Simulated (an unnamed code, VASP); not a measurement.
# Cross-check of WS2 (2H-WS2 4 layers, 2H (AA')) between VASP and the unnamed code

Wanted: the spread between two codes on one cell, functional and k mesh. The cell is taken from a series of runs on this material, whose earlier steps may have relaxed, scaled, displaced or heated it; both programs get it as it stands.

Program: the unnamed code. Level of theory: plane waves, with VASP 6.6.1 beside it; PBE with D3(BJ). Results are calculated unless marked as measured.

### 1. The starting structure

The cell holds 12 atoms: 8 S and 4 W. Its edges and angles: a = 3.155 Å, b = 3.155 Å, c = 39.383 Å, α = 90.0°, β = 90.0°, γ = 120.0°. Vacuum lies along c.

### 2. VASP: single point, PBE with D3(BJ)

A single point takes one fixed geometry, so differences don't come from the geometry; what else differs is listed under the comparison.

Lines of VASP's logs that name or quote its potential files are left out.

INCAR

```
SYSTEM = WS2
PREC = Accurate
ENCUT = 520
EDIFF = 1E-06
NELM = 120
ISMEAR = -1
SIGMA = 0.02585
LREAL = .FALSE.
ALGO = Normal
GGA = PE
IVDW = 12
NBANDS = 48
LASPH = .TRUE.
LORBIT = 11
LWAVE = .FALSE.
LCHARG = .FALSE.
ISIF = 2
LDIPOL = .TRUE.
IDIPOL = 3
DIPOL = 0.5 0.5 0.5
LVHAR = .TRUE.
GGA_COMPAT = .FALSE.
EFERMI = MIDGAP
NELMDL = -8
KPAR = 2
```

POSCAR

```
WS2
1.0
    3.1554693179      0.0000000000      0.0000000000
   -1.5777346590      2.7327165902      0.0000000000
    0.0000000000      0.0000000000     39.3827779708
S W
8 4
Direct
    0.3333333333      0.6666666666      0.2285262865
    0.3333333333      0.6666666666      0.3085645762
    0.9999999999      1.0000000000      0.3829318696
    0.9999999999      1.0000000000      0.4628874231
    0.3333333333      0.6666666666      0.5371125769
    0.3333333333      0.6666666666      0.6170681304
    0.9999999999      1.0000000000      0.6914354238
    0.9999999999      1.0000000000      0.7714737135
    0.9999999999      1.0000000000      0.2685697424
    0.3333333333      0.6666666666      0.4229102457
    0.9999999999      1.0000000000      0.5770897543
    0.3333333333      0.6666666666      0.7314302576
```

KPOINTS

```
Automatic mesh
0
Gamma
18 18 1
0 0 0
```

The projector-augmented-wave data sets are S and W (PBE family, release 64).

Started as:

```sh
$ mpirun -np 2 vasp_std
```

Numbers of over 12 decimals in the logs are rounded to 6 here.

Log:

```text
[banner, memory and clock lines left out]
running    2 mpi-ranks, on    1 nodes
 distrk:  each k-point on    1 cores,    2 groups
 distr:  one band on    1 cores,    1 groups

 POSCAR found type information on POSCAR S W
 POSCAR found :  2 types and      12 ions
 LDA part: xc-table for (Slater+PW92), standard interpolation
 POSCAR, INCAR and KPOINTS ok, starting setup
 FFT: planning ... GRIDC
 FFT: planning ... GRID_SOFT
 FFT: planning ... GRID
 WAVECAR not read
 entering main loop
       N       E                     dE             d eps       ncg     rms          rms(c)
DAV:   1     0.479830852458E+03    0.47983E+03   -0.29863E+04  3560   0.126E+03
DAV:   2    -0.461378322112E+02   -0.52597E+03   -0.50592E+03  4920   0.273E+02
DAV:   3    -0.981936481732E+02   -0.52056E+02   -0.51292E+02  4288   0.874E+01
DAV:   4    -0.100292026929E+03   -0.20984E+01   -0.20869E+01  5288   0.180E+01
DAV:   5    -0.100341566812E+03   -0.49540E-01   -0.49435E-01  4880   0.283E+00
DAV:   6    -0.100343526404E+03   -0.19596E-02   -0.19578E-02  5408   0.530E-01
DAV:   7    -0.100343584811E+03   -0.58407E-04   -0.58382E-04  4968   0.809E-02
DAV:   8    -0.100343587569E+03   -0.27587E-05   -0.27577E-05  4584   0.156E-02    0.562E+01
DAV:   9    -0.955158897152E+02    0.48277E+01   -0.22080E+01  5032   0.167E+01    0.255E+01
DAV:  10    -0.949612297511E+02    0.55466E+00   -0.72742E+00  4480   0.112E+01    0.124E+01
DAV:  11    -0.946822152837E+02    0.27901E+00   -0.10035E+00  4600   0.449E+00    0.208E+00
DAV:  12    -0.946689764577E+02    0.13239E-01   -0.17689E-01  4688   0.163E+00    0.893E-01
DAV:  13    -0.946647042508E+02    0.42722E-02   -0.43232E-02  4792   0.880E-01    0.661E-01
DAV:  14    -0.946640160805E+02    0.68817E-03   -0.73640E-03  4680   0.367E-01    0.198E-01
[...]
DAV:  22    -0.946641304516E+02   -0.14256E-04   -0.11975E-06  3152   0.411E-03    0.722E-03
DAV:  23    -0.946641414258E+02   -0.10974E-04   -0.21838E-07  2592   0.174E-03    0.445E-03
DAV:  24    -0.946641614883E+02   -0.20062E-04   -0.53612E-07  2856   0.223E-03    0.344E-03
DAV:  25    -0.946641640980E+02   -0.26098E-05   -0.19717E-07  2720   0.126E-03    0.209E-03
DAV:  26    -0.946641674065E+02   -0.33084E-05   -0.80712E-08  2528   0.725E-04    0.261E-03
DAV:  27    -0.946641695092E+02   -0.21027E-05   -0.16338E-07  2776   0.798E-04    0.466E-04
DAV:  28    -0.946641706987E+02   -0.11896E-05   -0.26594E-08  2376   0.428E-04    0.490E-04
DAV:  29    -0.946641715116E+02   -0.81287E-06   -0.10302E-08  2216   0.324E-04
   1 F= -.99488351E+02 E0= -.99488351E+02  d E =-.335485E-10
```

From OUTCAR (step 2):

```text
ion  position               nearest neighbor table
   1  0.333  0.667  0.229-   9 2.41   9 2.41   9 2.41
   2  0.333  0.667  0.309-   9 2.41   9 2.41   9 2.41
   3  1.000  0.000  0.383-  10 2.41  10 2.41  10 2.41
   4  1.000  0.000  0.463-  10 2.41  10 2.41  10 2.41
   5  0.333  0.667  0.537-  11 2.41  11 2.41  11 2.41
   6  0.333  0.667  0.617-  11 2.41  11 2.41  11 2.41
   7  1.000  0.000  0.691-  12 2.41  12 2.41  12 2.41
   8  1.000  0.000  0.771-  12 2.41  12 2.41  12 2.41
   9  1.000  0.000  0.269-   2 2.41   2 2.41   2 2.41   1 2.41   1 2.41   1 2.41
  10  0.333  0.667  0.423-   4 2.41   4 2.41   4 2.41   3 2.41   3 2.41   3 2.41
  11  1.000  0.000  0.577-   5 2.41   5 2.41   5 2.41   6 2.41   6 2.41   6 2.41
  12  0.333  0.667  0.731-   7 2.41   7 2.41   7 2.41   8 2.41   8 2.41   8 2.41

  LATTYP: Found a hexagonal cell.
 ALAT       =     3.1554693179
 C/A-ratio  =    12.4807988933

 Subroutine GETGRP returns: Found 12 space group operations
 (whereof  6 operations were pure point group operations)

The static configuration has the point symmetry C_3v.
 The point group associated with its full space group is D_3d.

 Found     37 irreducible k-points:

   k-points           NKPTS =     37   k-points in BZ     NKDIM =     37   number of bands    NBANDS=     48

   dimension x,y,z NGX =    24 NGY =   24 NGZ =  294
   dimension x,y,z NGXF=    48 NGYF=   48 NGZF=  588

   ENCUT  =  520.0 eV  38.22 Ry    6.18 a.u.   5.87  5.87 73.23*2*pi/ulx,y,z

   NELECT =      72.0000    total number of electrons

 k-points in reciprocal lattice and weights: Automatic mesh
   0.00000000  0.00000000  0.00000000       0.003
   0.05555556  0.00000000  0.00000000       0.019
   0.11111111  0.00000000  0.00000000       0.019
   0.16666667  0.00000000  0.00000000       0.019
   0.22222222  0.00000000  0.00000000       0.019
   0.27777778  0.00000000  0.00000000       0.019
   0.33333333  0.00000000  0.00000000       0.019
   0.38888889  0.00000000  0.00000000       0.019
   0.44444444  0.00000000  0.00000000       0.019
[...]
0.33333333  0.27777778  0.00000000       0.037
   0.33333333  0.33333333  0.00000000       0.006

 dipolmoment           0.000000      0.000000      0.000000 electrons x Angstroem

 average (electrostatic) potential at core
       1 -89.9723       2 -89.9923       3 -89.9994       4 -89.9996       5 -89.9996
       6 -89.9994       7 -89.9923       8 -89.9723       9 -44.1977      10 -44.1984
      11 -44.1984      12 -44.1977

 E-fermi :   2.6041

 k-point     1 :       0.0000    0.0000    0.0000
  band No.  band energies     occupation
    ...
     32       0.2964      2.00000
     33       1.0202      2.00000
     34       1.5084      2.00000
     35       1.8667      2.00000
     36       2.0721      2.00000
     37       4.4063      0.00000
     38       4.4064      0.00000
     39       4.4068      0.00000
     40       4.4070      0.00000
     41       4.4200      0.00000
    ...

 k-point     2 :       0.0556    0.0000    0.0000
  band No.  band energies     occupation
    ...
     32       0.4490      2.00000
     33       1.0228      2.00000
     34       1.4794      2.00000
     35       1.7978      2.00000
     36       1.9732      2.00000
     37       4.3681      0.00000
     38       4.3760      0.00000
     39       4.3877      0.00000
     40       4.3924      0.00000
     41       4.3947      0.00000
    ...

 k-point     3 :       0.1111    0.0000    0.0000
  band No.  band energies     occupation
    ...
     32       0.5557      2.00000
     33       1.0065      2.00000
     34       1.3572      2.00000
     35       1.5764      2.00000
     36       1.6825      2.00000
     37       4.0926      0.00000
     38       4.1335      0.00000
     39       4.2068      0.00000
     40       4.2626      0.00000
     41       4.2710      0.00000
    ...

 Edisp (eV)   -4.82418

  Total      -0.98541    -0.98541    -0.86376     0.00000     0.00000     0.00000
  in kB      -4.64906    -4.64906    -4.07512     0.00000     0.00000     0.00000
  external pressure =       -4.46 kB  Pullay stress =        0.00 kB

  energy-cutoff  :      520.00
  volume of cell :      339.60
      direct lattice vectors                 reciprocal lattice vectors
     3.155469318  0.000000000  0.000000000     0.316910069  0.182968114  0.000000000
    -1.577734659  2.732716590  0.000000000     0.000000000  0.365936228  0.000000000
     0.000000000  0.000000000 39.382777971     0.000000000  0.000000000  0.025391810

 POSITION                                       TOTAL-FORCE (eV/Angst)
 -----------------------------------------------------------------------------------
     -0.00000      1.82181      9.00000         0.000000      0.000000      0.059603
     -0.00000      1.82181     12.15213        -0.000000      0.000000     -0.057939
      3.15547      0.00000     15.08092         0.000000     -0.000000      0.058052
      3.15547      0.00000     18.22979         0.000000     -0.000000     -0.058239
     -0.00000      1.82181     21.15299        -0.000000      0.000000      0.058239
     -0.00000      1.82181     24.30186        -0.000000      0.000000     -0.058052
      3.15547      0.00000     27.23065         0.000000     -0.000000      0.057939
      3.15547      0.00000     30.38278        -0.000000     -0.000000     -0.059603
      3.15547      0.00000     10.57702         0.000000      0.000000     -0.001548
     -0.00000      1.82181     16.65538         0.000000      0.000000     -0.000401
      3.15547      0.00000     22.72740         0.000000      0.000000      0.000401
     -0.00000      1.82181     28.80576         0.000000      0.000000      0.001548
 -----------------------------------------------------------------------------------
    total drift:                                0.000001      0.000000     -0.000000

  FREE ENERGIE OF THE ION-ELECTRON SYSTEM (eV)
  ---------------------------------------------------
  free  energy   TOTEN  =       -99.4883509811 eV

  energy  without entropy=      -99.4883509811  energy(sigma->0) =      -99.48835098

 vacuum level on the upper side and lower side of the slab         7.162         7.162

 total charge
# of ion       s       p       d       tot
------------------------------------------
    1        1.359   2.362   0.000   3.721
    2        1.361   2.362   0.000   3.723
    3        1.361   2.362   0.000   3.723
    4        1.361   2.362   0.000   3.723
    5        1.361   2.362   0.000   3.723
    6        1.361   2.362   0.000   3.723
    7        1.361   2.362   0.000   3.723
    8        1.359   2.362   0.000   3.721
    9        0.567   0.717   4.255   5.539
   10        0.568   0.717   4.260   5.545
   11        0.568   0.717   4.260   5.545
   12        0.567   0.717   4.255   5.539
--------------------------------------------------
tot         13.155  21.764  17.030  51.948

[... 3 further parts left out ...]
```

This run has no spin polarisation, so a moment on W, if there is one, isn't seen.

(Continued in part 2 of 2.)

[Lines on the potential files, build, host, timing and source positions are cut from VASP's logs without a mark.]

[Logs are printed without paths, hosts, clocks, repeated set-up lines and the standing remarks that a program may print on its own settings, such as how far it seeks lower states.]

[Hosts, paths, dates, database ids (printed as entryN), source tags and the programs' standing remarks are cut or masked in the printed files.]

[VASP runs that did not converge can be left out without a line of their own.]
